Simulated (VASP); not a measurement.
## YSb in VASP 6.6.1, relaxation

INCAR

```
EDIFF = 1E-7
ENCUT = 600
GGA = PS
POTIM = 0.2
ISIF = 3
SIGMA = 0.02
NELM = 60
LWAVE = .FALSE.
LREAL = .FALSE.
NSW = 40
LASPH = .TRUE.
PREC = Accurate
EDIFFG = -5E-3
LCHARG = .FALSE.
NBANDS = 15
IBRION = 1
ISMEAR = -1
```

KPOINTS

```
KPOINTS created by Atomic Simulation Environment
0
Gamma
6 6 6
0 0 0
```

POSCAR

```
Y  Sb
 1.0000000000000000
     0.0000000000000000    3.4765685986785990    3.4765685986785990
     3.4765685986785990   -0.0000000000000000    3.4765685986785990
     3.4765685986785990    3.4765685986785990    0.0000000000000000
 Y   Sb
   1   1
Cartesian
 -0.0000000000000000  0.0000000000000000  0.0000000000000000
  1.7382842993392995  1.7382842993392995  1.7382842993392995
```

The recommended PBE PAW datasets give the neutral cell 16 valence electrons.

Command

```
mpirun -np 1 vasp_std
```

OSZICAR

```
N       E                     dE             d eps       ncg     rms          rms(c)
DAV:   1     0.584048300447E+02    0.58405E+02   -0.70675E+03   480   0.101E+03
DAV:   2    -0.950074212702E+01   -0.67906E+02   -0.62963E+02   636   0.197E+02
DAV:   3    -0.135289576475E+02   -0.40282E+01   -0.39719E+01   766   0.353E+01
DAV:   4    -0.136713651182E+02   -0.14241E+00   -0.14231E+00   606   0.669E+00
DAV:   5    -0.136749412982E+02   -0.35762E-02   -0.35759E-02   755   0.957E-01    0.217E+01
DAV:   6    -0.125567727811E+02    0.11182E+01   -0.15933E+00   564   0.609E+00    0.164E+01
DAV:   7    -0.124985308105E+02    0.58242E-01   -0.91531E-01   657   0.467E+00    0.485E+00
DAV:   8    -0.124794794470E+02    0.19051E-01   -0.29072E-01   543   0.291E+00    0.714E-01
DAV:   9    -0.124727059217E+02    0.67735E-02   -0.17370E-02   529   0.847E-01    0.253E-01
DAV:  10    -0.124723283740E+02    0.37755E-03   -0.39668E-03   614   0.338E-01    0.246E-01
...
DAV:  10    -0.124871844840E+02    0.37408E-07   -0.95007E-09   338   0.706E-04
   3 F= -.12487184E+02 E0= -.12487184E+02  d E =-.284816E-02
       N       E                     dE             d eps       ncg     rms          rms(c)
DAV:   1    -0.124872521269E+02   -0.67606E-04   -0.10295E-03   795   0.197E-01    0.529E-02
DAV:   2    -0.124872030155E+02    0.49111E-04   -0.11194E-04   821   0.715E-02    0.267E-02
DAV:   3    -0.124871906332E+02    0.12382E-04   -0.54390E-05   858   0.375E-02    0.224E-02
DAV:   4    -0.124871921752E+02   -0.15420E-05   -0.34544E-06   585   0.137E-02    0.445E-03
DAV:   5    -0.124871920784E+02    0.96788E-07   -0.41912E-06   763   0.823E-03    0.335E-03
DAV:   6    -0.124871919967E+02    0.81720E-07   -0.13099E-07   520   0.241E-03
   4 F= -.12487192E+02 E0= -.12487192E+02  d E =-.751273E-05
```

From OUTCAR

```
k-points           NKPTS =     16   k-points in BZ     NKDIM =     16   number of bands    NBANDS=     15

   NELECT =      16.0000    total number of electrons

   dimension x,y,z NGX =    40 NGY =   40 NGZ =   40
   dimension x,y,z NGXF=    80 NGYF=   80 NGZF=   80

  energy-cutoff  :      600.00
  volume of cell :       80.83
      direct lattice vectors                 reciprocal lattice vectors
     0.000000000  3.431753487  3.431753487    -0.145698111  0.145698111  0.145698111
     3.431753487  0.000000000  3.431753487     0.145698111 -0.145698111  0.145698111
     3.431753487  3.431753487  0.000000000     0.145698111  0.145698111 -0.145698111

 k-points in reciprocal lattice and weights: KPOINTS created by Atomic Simulation Env
   0.00000000  0.00000000  0.00000000       0.005
   0.16666667  0.00000000  0.00000000       0.037
   0.33333333  0.00000000  0.00000000       0.037
   0.50000000  0.00000000  0.00000000       0.019
   0.16666667  0.16666667  0.00000000       0.028
   0.33333333  0.16666667  0.00000000       0.111
   0.50000000  0.16666667  0.00000000       0.111
  -0.33333333  0.16666667  0.00000000       0.111
   ...

 E-fermi :   2.3002

 k-point     1 :       0.0000    0.0000    0.0000
  band No.  band energies     occupation
      1     -40.4711      2.00000
      2     -20.4626      2.00000
      3     -20.4626      2.00000
      4     -20.4626      2.00000
      5      -6.2680      2.00000
      6       1.1815      2.00000
      7       1.1815      2.00000
      8       1.1815      2.00000
      9       4.5015      0.00000
     10       4.5015      0.00000
     11       4.5470      0.00000
     12       8.0226      0.00000
     13       8.0226      0.00000
     14       8.0226      0.00000
     15       9.0444      0.00000

 k-point     2 :       0.1667    0.0000    0.0000
  band No.  band energies     occupation
      1     -40.4708      2.00000
      2     -20.4724      2.00000
      3     -20.4640      2.00000
      4     -20.4640      2.00000
      5      -6.1307      2.00000
      6       0.7445      2.00000
      7       1.2543      2.00000
      8       1.2543      2.00000
      9       4.4054      0.00000
     10       4.4054      0.00000
     11       5.3336      0.00000
     12       6.9312      0.00000
     13       7.8504      0.00000
     14       7.8504      0.00000
     15       8.5122      0.00000

 k-point     3 :       0.3333    0.0000    0.0000
  band No.  band energies     occupation
      1     -40.4700      2.00000
      2     -20.4919      2.00000
      3     -20.4669      2.00000
      4     -20.4669      2.00000
      5      -5.8373      2.00000
      6       0.1766      2.00000
      7       1.3748      2.00000
      8       1.3748      2.00000
      9       4.4773      0.00000
     10       4.4773      0.00000
     11       5.1989      0.00000
     12       6.3752      0.00000
     13       6.8759      0.00000
     14       6.8759      0.00000
     15       8.8653      0.00000

 ...

  Total        0.0006232      0.0006232      0.0006232      0.0000000     -0.0000000      0.0000000
  in kB        0.0123517      0.0123517      0.0123517      0.0000000     -0.0000000      0.0000000
  external PRESSURE =       0.0123517 kB  Pullay stress =       0.0000000 kB

 POSITION                                       TOTAL-FORCE (eV/Angst)
 -----------------------------------------------------------------------------------
     -0.00000     -0.00000     -0.00000         0.000000      0.000000      0.000000
      1.71588      1.71588      1.71588        -0.000000     -0.000000     -0.000000
 -----------------------------------------------------------------------------------
    total drift:                               -0.000000     -0.000000      0.000000

  FREE ENERGIE OF THE ION-ELECTRON SYSTEM (eV)
  ---------------------------------------------------
  free  energy   TOTEN  =       -12.4871919967 eV

  energy  without entropy=      -12.4871919967  energy(sigma->0) =      -12.48719200
```

```
ionic step  ΔE (meV/atom)  volume (Å³)  largest force (eV/Å)  pressure (GPa)  electronic steps
         1            0.0        84.04                 0.000           -1.44                16
         2           -6.0        82.22                 0.000           -0.66                10
         3           -7.4        80.77                 0.000            0.03                10
         4           -7.4        80.83                 0.000            0.00                 6
```

It converged. Results: relaxed cell vector lengths 4.853, 4.853, 4.853 Å; relaxed cell volume 80.83 Å³.

On sound settings the PBEsol relaxation ends at 80.84 Å³.

The run took about 90 s on one core of a shared host (Intel Xeon Platinum 8488C) and held 0.27 GiB at most.
